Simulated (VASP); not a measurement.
Method: HSEsol screened hybrid, VASP's PBE PAW potentials (set 64) (plane waves; VASP 6.6.1).

VASP input:

### INCAR
```
# general
SYSTEM   = ZnS
PREC     = Accurate
ENCUT    = 520
LREAL    = .FALSE.   # projection in real space or not
LASPH    = .TRUE.
ISYM     = 3

# electronic loop
EDIFF    = 1E-6
NELM     = 60   # most electronic steps
ALGO     = Normal
LMAXMIX  = 4   # l cut-off of mixed one-centre charges

# smearing
ISMEAR   = 0
SIGMA    = 0.05

# functional
GGA      = PS   # PBEsol
LHFCALC  = .TRUE.
AEXX     = 0.25
HFSCREEN = 0.2
PRECFOCK = Fast

# ions
ISIF     = 2   # forces and stress, cell fixed

# output
LWAVE    = .FALSE.
LCHARG   = .FALSE.
```

POSCAR:
```
ZnS
1
    0.0000000000     2.6393618735     2.6393618735
    2.6393618735     0.0000000000     2.6393618735
    2.6393618735     2.6393618735     0.0000000000
Zn S
1 1
Direct
  0.0000000000   0.0000000000   0.0000000000
  0.2500000000   0.2500000000   0.2500000000
```

### KPOINTS
```
Automatic
0
G
  6 6 6
0 0 0
```

POTCAR, in this order: Zn S (PBE.64 set). Program: vasp_std. Read from the step before: WAVECAR.

What VASP printed:

**OSZICAR**
```
       N       E                     dE             d eps       ncg     rms          rms(c)
DAV:   1    -0.887918247985E+01   -0.88792E+01   -0.48054E-01   566   0.298E+01    0.140E+00
DAV:   2    -0.886654940660E+01    0.12633E-01   -0.18130E-01   507   0.103E+01    0.484E-01
DAV:   3    -0.886827895184E+01   -0.17295E-02   -0.18469E-02   509   0.258E+00    0.270E-01
DAV:   4    -0.886846988438E+01   -0.19093E-03   -0.21405E-03   481   0.625E-01    0.137E-01
DAV:   5    -0.886844497536E+01    0.24909E-04   -0.69444E-05   618   0.179E-01    0.818E-02
DAV:   6    -0.886843675741E+01    0.82180E-05   -0.16235E-05   461   0.398E-02    0.494E-02
DAV:   7    -0.886843278107E+01    0.39763E-05   -0.18307E-06   253   0.230E-02    0.297E-02
DAV:   8    -0.886843119351E+01    0.15876E-05   -0.45217E-07   233   0.782E-03    0.182E-02
DAV:   9    -0.886843014487E+01    0.10486E-05   -0.16725E-07   233   0.413E-03    0.115E-02
DAV:  10    -0.886842954196E+01    0.60291E-06   -0.52064E-08   233   0.278E-03
   1 F= -.88684295E+01 E0= -.88684295E+01  d E =-.191147E-16
```

OUTCAR:
```
------------------------ aborting loop because EDIFF is reached ----------------------------------------
  FORCE on cell =-STRESS in cart. coord.  units (eV):
  Direction    XX          YY          ZZ          XY          YZ          ZX
  --------------------------------------------------------------------------------------
  Total        1.0084676      1.0084676      1.0084676     -0.0000000      0.0000000     -0.0000000
  in kB       43.9385515     43.9385515     43.9385515     -0.0000000      0.0000000     -0.0000000
  external PRESSURE =      43.9385515 kB  Pullay stress =       0.0000000 kB
  volume of cell :       36.77
      direct lattice vectors                 reciprocal lattice vectors
     0.000000000  2.639361873  2.639361873    -0.189439730  0.189439730  0.189439730
     2.639361873  0.000000000  2.639361873     0.189439730 -0.189439730  0.189439730
     2.639361873  2.639361873  0.000000000     0.189439730  0.189439730 -0.189439730
  FREE ENERGIE OF THE ION-ELECTRON SYSTEM (eV)
  ---------------------------------------------------
  free  energy   TOTEN  =        -8.8684295420 eV

  energy  without entropy=       -8.8684295420  energy(sigma->0) =       -8.86842954

  exchange ACFDT corr.  =         0.00000000  see jH, gK, PRB 81, 115126
```
(Selected blocks of OUTCAR.)

**OUTCAR**
```
 val. band max:        1.9761926246   @ k =   0.0000   0.0000   0.0000

 cond. band min:       5.5162561052   @ k =   0.0000   0.0000   0.0000


 Fermi energy:         2.2530105338

 k-point     1 :       0.0000    0.0000    0.0000
  band No.  band energies     occupation
      1     -12.9181      2.00000
      2      -6.1920      2.00000
      3      -6.1920      2.00000
      4      -6.1920      2.00000
      5      -5.6655      2.00000
      6      -5.6655      2.00000
      7       1.9762      2.00000
      8       1.9762      2.00000
      9       1.9762      2.00000
     10       5.5163      0.00000
     11       9.5514      0.00000
     12       9.5514      0.00000
     13       9.5514      0.00000

 k-point     2 :       0.1667    0.0000    0.0000
  band No.  band energies     occupation
      1     -12.6692      2.00000
      2      -6.1612      2.00000
      3      -6.1531      2.00000
      4      -6.1531      2.00000
      5      -5.6680      2.00000
      6      -5.6680      2.00000
      7       0.0742      2.00000
      8       1.6792      2.00000
      9       1.6792      2.00000
     10       6.6291      0.00000
     11       9.6186      0.00000
     12      10.0233      0.00000
     13      10.0233      0.00000

 k-point     3 :       0.3333    0.0000    0.0000
  band No.  band energies     occupation
      1     -12.1017      2.00000
      2      -6.0890      2.00000
      3      -6.0890      2.00000
      4      -5.9196      2.00000
      5      -5.6541      2.00000
      6      -5.6541      2.00000
      7      -2.6387      2.00000
      8       1.1661      2.00000
      9       1.1661      2.00000
     10       6.7350      0.00000
     11      10.2391      0.00000
     12      10.2391      0.00000
     13      11.3510      0.00000

 k-point     4 :       0.5000    0.0000    0.0000
  band No.  band energies     occupation
      1     -11.7717      2.00000
      2      -6.0666      2.00000
      3      -6.0666      2.00000
...
```

The compound is ZnS in the zinc blende structure. This cell is one point of a volume scan, at 0.91 of the reference volume. The cell's shape comes from a PBE relaxation.
